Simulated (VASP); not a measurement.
# VSi15C16 (a cell with a defect) in VASP: single point with LDA

Aim: the single point of VSi15C16 (a cell with a defect) with LDA.

All numbers are computed with VASP 6.6.1; they aren't measurements. Logs are shortened: lines on timing, memory, paths and dates and some standing lists are left out, and cuts for length are marked.

## 1. The cell of the first run

The cell holds a defect, 32 atoms: a = 7.548 Å, b = 7.548 Å, c = 7.548 Å, α = 109.47°, β = 109.47°, γ = 109.47°.

## 2. Single point, LDA

INCAR

```
PREC = Accurate
ENCUT = 520
EDIFF = 1E-7
ISMEAR = 0
SIGMA = 0.01
LREAL = Auto
LASPH = True
NELM = 80
ALGO = Normal
ISIF = 2
LWAVE = False
LCHARG = True
GGA = CA
LELF = True
LVHAR = True
NBANDS = 90
NELECT = 136.0
LUSENCCL = False
```

KPOINTS

```
Automatic mesh
0
Gamma
  2 2 2
```

POSCAR

```
VSi15C16
1.0
   -4.3580000000      4.3580000000     -4.3580000000
    4.3580000000      4.3580000000      4.3580000000
    4.3580000000     -4.3580000000     -4.3580000000
V Si C
1 15 16
Direct
    0.0000000000      0.0000000000      0.0000000000
    0.2535704832      0.5023333246      0.2535704832
    0.5000000000      0.0000000000      0.5000000000
    0.7512371586      0.4976666754      0.7512371586
    0.7464295168      0.2487628414      0.0000000000
    0.0000000000      0.7464295168      0.2487628414
    0.2535704832      0.2535704832      0.5023333246
    0.4976666754      0.7512371586      0.7512371586
    0.5000000000      0.5000000000      0.0000000000
    0.7464295168      0.0000000000      0.2487628414
    0.0000000000      0.5000000000      0.5000000000
    0.2487628414      0.0000000000      0.7464295168
    0.2487628414      0.7464295168      0.0000000000
    0.5023333246      0.2535704832      0.2535704832
    0.7512371586      0.7512371586      0.4976666754
    0.0000000000      0.2487628414      0.7464295168
    0.0000000000      0.2532087685      0.0000000000
    0.2503431891      0.7497106165      0.2503431891
    0.5006325725      0.2502893835      0.5006325725
    0.7467912315      0.7467912315      0.7467912315
    0.7496568109      0.4993674275      0.0000000000
    0.0000000000      0.0000000000      0.2532087685
    0.2502893835      0.5006325725      0.5006325725
    0.4993674275      0.0000000000      0.7496568109
    0.4993674275      0.7496568109      0.0000000000
    0.7497106165      0.2503431891      0.2503431891
    0.0000000000      0.7496568109      0.4993674275
    0.2503431891      0.2503431891      0.7497106165
    0.2532087685      0.0000000000      0.0000000000
    0.5006325725      0.5006325725      0.2502893835
    0.7496568109      0.0000000000      0.4993674275
    0.0000000000      0.4993674275      0.7496568109
```

Potentials or basis: VASP PAW LDA potentials, release 64 (V_sv, Si, C).

Launch:

```sh
$ cat potpaw_LDA.64/V_sv/POTCAR potpaw_LDA.64/Si/POTCAR potpaw_LDA.64/C/POTCAR > POTCAR
$ mpirun -np 1 vasp_std > vasp.out
```

OUTCAR:

```text
PREC = Accurate
   ENCUT = 520
   EDIFF = 1E-7
   ISMEAR = 0
   LREAL = Auto
   LASPH = True
   NELM = 80
   ISIF = 2
   GGA = CA
   NELECT = 136.0

 ion  position               nearest neighbor table
   1  0.000  0.000  0.000-  17 1.91  20 1.91  22 1.91  29 1.91
   2  0.254  0.502  0.254-  23 1.88  30 1.88  18 1.88  17 1.90   7 3.07  14 3.07   3 3.07  15 3.07
                             8 3.07  13 3.07   6 3.07  11 3.08   9 3.08  16 3.13   5 3.13
   3  0.500  0.000  0.500-  24 1.89  31 1.89  18 1.89  19 1.89   4 3.07  10 3.07  12 3.07   2 3.07
                            15 3.08  16 3.08   8 3.08   5 3.08   7 3.08  14 3.08  13 3.08   6 3.08
   4  0.751  0.498  0.751-  21 1.88  32 1.88  19 1.88  20 1.90   6 3.07  13 3.07   3 3.07   5 3.07
                            14 3.07   7 3.07  16 3.07  11 3.08   9 3.08  15 3.13   8 3.13
   5  0.746  0.249  0.000-  24 1.88  26 1.88  21 1.88  17 1.90   8 3.07  10 3.07   9 3.07   6 3.07
                            12 3.07  14 3.07   4 3.07  11 3.08   3 3.08  16 3.13   2 3.13
   6  0.000  0.746  0.249-  21 1.88  18 1.88  27 1.88  22 1.90   4 3.07  13 3.07  11 3.07   5 3.07
                            12 3.07  15 3.07   2 3.07   9 3.08   3 3.08  10 3.13   7 3.13
   7  0.254  0.254  0.502-  19 1.88  23 1.88  28 1.88  22 1.90   2 3.07  14 3.07   9 3.07   8 3.07
                             4 3.07  16 3.07  12 3.07  11 3.08   3 3.08   6 3.13  10 3.13
   8  0.498  0.751  0.751-  24 1.88  25 1.88  23 1.88  20 1.90   5 3.07  10 3.07  11 3.07   7 3.07
                             2 3.07  13 3.07  12 3.07   3 3.08   9 3.08   4 3.13  15 3.13
   9  0.500  0.500  0.000-  21 1.89  25 1.89  28 1.89  30 1.89   7 3.07  15 3.07  13 3.07   5 3.07
                            14 3.08   6 3.08   4 3.08   8 3.08  10 3.08   2 3.08  12 3.08  16 3.08
[... 16 lines left out ...]
  19  0.501  0.250  0.501-   7 1.88  14 1.88   4 1.88   3 1.89
  20  0.747  0.747  0.747-   4 1.90   8 1.90  15 1.90   1 1.91
  21  0.750  0.499  0.000-   4 1.88   6 1.88   5 1.88   9 1.89
  22  0.000  0.000  0.253-   6 1.90   7 1.90  10 1.90   1 1.91
[... 8 lines left out ...]
  31  0.750  0.000  0.499-  15 1.88  16 1.88  10 1.88   3 1.89
  32  0.000  0.499  0.750-  13 1.88   4 1.88  16 1.88  11 1.89

  LATTYP: Found a body centered cubic cell.
 ALAT       =     8.7160000000

  Lattice vectors:

 A1 = (  -4.3580000000,   4.3580000000,  -4.3580000000)
 A2 = (   4.3580000000,   4.3580000000,   4.3580000000)
 A3 = (   4.3580000000,  -4.3580000000,  -4.3580000000)

Analysis of symmetry for initial positions (statically):
=====================================================================
 Subroutine PRICEL returns:
 Original cell was already a primitive cell.

 Routine SETGRP: Setting up the symmetry group for a
 body centered cubic supercell.

 Subroutine GETGRP returns: Found 24 space group operations
 (whereof 24 operations were pure point group operations)
 out of a pool of 48 trial point group operations.

The static configuration has the point symmetry T_d .

Analysis of symmetry for dynamics (positions and initial velocities):
=====================================================================
 Subroutine PRICEL returns:
 Original cell was already a primitive cell.

 Routine SETGRP: Setting up the symmetry group for a
 body centered cubic supercell.

 Subroutine GETGRP returns: Found 24 space group operations
 (whereof 24 operations were pure point group operations)
 out of a pool of 48 trial point group operations.

The dynamic configuration has the point symmetry T_d .

 Subroutine INISYM returns: Found 24 space group operations
 (whereof 24 operations are pure point group operations),
 and found     1 'primitive' translations

----------------------------------------------------------------------------------------

                                     Primitive cell

  volume of cell :     331.0714

  direct lattice vectors                    reciprocal lattice vectors
    -4.358000000  4.358000000 -4.358000000     0.000000000  0.114731528 -0.114731528
     4.358000000  4.358000000  4.358000000     0.114731528  0.114731528  0.000000000
     4.358000000 -4.358000000 -4.358000000     0.114731528  0.000000000 -0.114731528

  length of vectors
     7.548277419  7.548277419  7.548277419     0.162254883  0.162254883  0.162254883

  position of ions in fractional coordinates (direct lattice)
     0.000000000  0.000000000  0.000000000
     0.253570483  0.502333325  0.253570483
     0.500000000  0.000000000  0.500000000
     0.751237159  0.497666675  0.751237159
     0.746429517  0.248762841  0.000000000
     0.000000000  0.746429517  0.248762841
[... 24 lines left out ...]
     0.749656811  0.000000000  0.499367427
     0.000000000  0.499367427  0.749656811

  ion indices of the primitive-cell ions
   primitive index   ion index
                 1           1
                 2           2
                 3           3
                 4           4
                 5           5
                 6           6
[... 24 lines left out ...]
                31          31
                32          32

----------------------------------------------------------------------------------------

 KPOINTS: Automatic mesh

Automatic generation of k-mesh.
 Grid dimensions read from file:
 generate k-points for:    2    2    2

 Generating k-lattice:

  Cartesian coordinates                     Fractional coordinates (reciprocal lattice)
     0.000000000  0.057365764 -0.057365764     0.500000000  0.000000000  0.000000000
     0.057365764  0.057365764  0.000000000     0.000000000  0.500000000  0.000000000
     0.057365764  0.000000000 -0.057365764     0.000000000  0.000000000  0.500000000

  Length of vectors
     0.081127442  0.081127442  0.081127442

  Shift w.r.t. Gamma in fractional coordinates (k-lattice)
     0.000000000  0.000000000  0.000000000

 Subroutine IBZKPT returns following result:
 ===========================================

 Found      3 irreducible k-points:

 Following reciprocal coordinates:
            Coordinates               Weight
  0.000000  0.000000  0.000000      1.000000
  0.500000  0.000000  0.000000      6.000000
  0.500000  0.500000  0.500000      1.000000
   k-points           NKPTS =      3   k-points in BZ     NKDIM =      3   number of bands    NBANDS=     90
   number of dos      NEDOS =    301   number of ions     NIONS =     32
   total plane-waves  NPLWV = 175616
   dimension x,y,z NGX =    56 NGY =   56 NGZ =   56
   dimension x,y,z NGXF=   112 NGYF=  112 NGZF=  112
   ions per type =               1  15  16
   NGX,Y,Z   is equivalent  to a cutoff of  12.33, 12.33, 12.33 a.u.
   NGXF,Y,Z  is equivalent  to a cutoff of  24.67, 24.67, 24.67 a.u.
 SYSTEM =  unknown system
   PREC   = accura    normal or accurate (medium, high low for compatibility)
   ISTART =      0    job   : 0-new  1-cont  2-samecut
   ICHARG =      2    charge: 1-file 2-atom 10-const
   ISPIN  =      1    spin polarized calculation?
   LNONCOLLINEAR =      F non collinear calculations
   LSORBIT =      F    spin-orbit coupling
   LASPH  =      T    aspherical Exc in radial PAW
   ENCUT  =  520.0 eV  38.22 Ry    6.18 a.u.  14.03 14.03 14.03*2*pi/ulx,y,z
   NELM   =     80;   NELMIN=  2; NELMDL= -5     # of ELM steps
   EDIFF  = 0.1E-06   stopping-criterion for ELM
   LREAL  =      T    real-space projection
   EDIFFG = 0.1E-05   stopping-criterion for IOM
   NSW    =      0    number of steps for IOM
   IBRION =     -1    ionic relax: 0-MD 1-quasi-New 2-CG
   NFREE  =      0    steps in history (QN), initial steepest desc. (CG)
   ISIF   =      2    stress and relaxation
   ISYM   =      2    0-nonsym 1-usesym 2-fastsym
   POTIM  = 0.5000    time-step for ionic-motion
   TEBEG  =    0.0;   TEEND  =   0.0 temperature during run
   PSTRESS=    0.0 pullay stress
   NELECT =     136.0000    total number of electrons
   NUPDOWN=      -1.0000    fix difference up-down
   EMIN   =  10.00;   EMAX   =-10.00  energy-range for DOS
   EFERMI =   0.00;   METHOD = LEGACY
   ISMEAR =     0;   SIGMA  =   0.01  broadening in eV -4-tet -1-fermi 0-gaus
   EFERMI_NEDOS =   21; number of points for ismear=-14 and -15
   IALGO  =     38    algorithm
   IMIX   =      4    mixing-type and parameters
     AMIX     =   0.40;   BMIX     =  1.00
     AMIX_MAG =   1.60;   BMIX_MAG =  1.00
  volume/ion in A,a.u.               =      10.35        69.82
  Fermi-wavevector in a.u.,A,eV,Ry     =   1.216972  2.299744 20.150511  1.481021
  Thomas-Fermi vector in A             =   2.352308
   LORBIT       =      0    0 simple, 1 ext, 2 COOP (PROOUT), +10 PAW based schemes
   GGA     = CA    functional components
   LHFCALC =     F    Hartree Fock is set to
   AEXX    =    0.0000 exact exchange contribution
   IVDW    =     0    specifies the selected vdW correction
   LEPSILON=     F    determine dielectric tensor
   LRPA    =     F    only Hartree local field effects (RPA)
 non-spin polarized calculation
 Gauss-broadening in eV      SIGMA  =   0.01
  energy-cutoff  :      520.00
  volume of cell :      331.07
 maximum number of plane-waves:      8992
   NGX = 29   NGY = 29   NGZ = 29

 number of electron     135.9999992 magnetization

 Free energy of the ion-electron system (eV)
  ---------------------------------------------------
  ext. energy  EPLUGINS =         0.00000000
  ---------------------------------------------------
  free energy    TOTEN  =      -277.03633051 eV

  energy without entropy =     -277.03633051  energy(sigma->0) =     -277.03633051

 E-fermi :   7.8848     XC(G=0): -11.5978

 val. band max:        7.7870689491   @ k =   0.0000   0.0000   0.0000
 cond. band min:       9.2571730284   @ k =   0.5000   0.0000   0.0000
 fundamental gap:      1.4701040793
 Fermi energy:         7.8847571513

 k-point     1 :       0.0000    0.0000    0.0000
  band No.  band energies     occupation
      1     -55.3358      2.00000
      2     -29.6628      2.00000
      3     -29.6628      2.00000
      4     -29.6628      2.00000
      5      -7.1408      2.00000
      6      -4.2473      2.00000
[... 238 lines left out ...]
     79      12.4826      0.00000
     80      13.2209      0.00000
 [bands above 80 left out]

------------------------ aborting loop because EDIFF is reached ----------------------------------------

  FORCE on cell =-STRESS in cart. coord.  units (eV):
  Direction    XX          YY          ZZ          XY          YZ          ZX
  --------------------------------------------------------------------------------------
  -------------------------------------------------------------------------------------
  Total      -17.6765183    -17.6765183    -17.6765183      0.0000000      0.0000000      0.0000000
  in kB      -85.5432294    -85.5432294    -85.5432294      0.0000000      0.0000000      0.0000000
  external PRESSURE =     -85.5432294 kB  Pullay stress =       0.0000000 kB

 VOLUME and BASIS-vectors are now :
 -----------------------------------------------------------------------------
  energy-cutoff  :      520.00
  volume of cell :      331.07
      direct lattice vectors                 reciprocal lattice vectors
    -4.358000000  4.358000000 -4.358000000     0.000000000  0.114731528 -0.114731528
     4.358000000  4.358000000  4.358000000     0.114731528  0.114731528  0.000000000
     4.358000000 -4.358000000 -4.358000000     0.114731528  0.000000000 -0.114731528

 POSITION                                       TOTAL-FORCE (eV/Angst)
 -----------------------------------------------------------------------------------
      0.00000      0.00000      0.00000         0.000000     -0.000000      0.000000
      2.18917      2.18917     -0.02095        -0.003192     -0.003192     -0.007136
      0.00000      0.00000     -4.35800         0.000000     -0.000000      0.000000
      2.16883      2.16883     -4.37895         0.003192      0.003192     -0.007136
     -2.16883      4.33705     -2.16883        -0.003192     -0.007136     -0.003192
      4.33705      2.16883      2.16883        -0.007136      0.003192      0.003192
[... 24 lines left out ...]
     -1.09076      1.09076     -5.44325         0.002450     -0.002450     -0.007052
      5.44325     -1.09076     -1.09076         0.007052      0.002450      0.002450
 -----------------------------------------------------------------------------------
    total drift:                                0.000003     -0.000000     -0.000003

  FREE ENERGIE OF THE ION-ELECTRON SYSTEM (eV)
  ---------------------------------------------------
  free  energy   TOTEN  =      -277.0363305052 eV

  energy  without entropy=     -277.0363305052  energy(sigma->0) =     -277.03633051
```

It used 47 s of CPU time on 1 × NVIDIA H100 80GB with 1 thread of AMD EPYC 7R13 Processor (Zen 3), on a shared host.

What came out:

```yaml
Free_energy: -277.0363 eV
Largest_force: 0.013 eV/Å
```

Forces in eV/Å, atoms in the order of the input:
```
V    0.000  0.000  0.000
Si  -0.003 -0.003 -0.007
Si   0.000  0.000  0.000
Si   0.003  0.003 -0.007
Si  -0.003 -0.007 -0.003
Si  -0.007  0.003  0.003
Si  -0.003  0.007  0.003
Si   0.007  0.003 -0.003
Si   0.000  0.000  0.000
Si  -0.003  0.003  0.007
Si   0.000  0.000  0.000
Si   0.003 -0.003  0.007
Si   0.003 -0.007  0.003
Si   0.007 -0.003  0.003
Si   0.003  0.007 -0.003
Si  -0.007 -0.003 -0.003
C    0.007  0.007  0.007
C    0.002  0.002  0.007
C   -0.002 -0.002  0.007
C   -0.007 -0.007  0.007
C    0.002  0.007  0.002
C    0.007 -0.007 -0.007
C   -0.007 -0.002  0.002
C   -0.002  0.002 -0.007
C   -0.002  0.007 -0.002
C   -0.007  0.002 -0.002
C    0.007 -0.002 -0.002
C    0.002 -0.007 -0.002
C   -0.007  0.007 -0.007
C   -0.002 -0.007  0.002
C    0.002 -0.002 -0.007
C    0.007  0.002  0.002
```

Levels at points of the mesh, in eV from the Fermi level:
```csv
k point,band 66,band 67,band 68,band 69,band 70,band 71
"(0.00, 0.00, 0.00)",-0.10,-0.10,-0.10,1.42,1.42,1.55
"(0.50, 0.00, 0.00)",-0.78,-0.56,-0.10,1.37,1.59,2.31
"(0.50, 0.50, 0.50)",-0.91,-0.91,-0.91,1.49,1.49,2.88
```

Caveat: the k points lie up to 0.51 Å⁻¹ apart; the cell carries a net charge on a neutralising background, which shifts energy and pressure; the cell is charged against a uniform background, so pressure and absolute levels hang on convention.
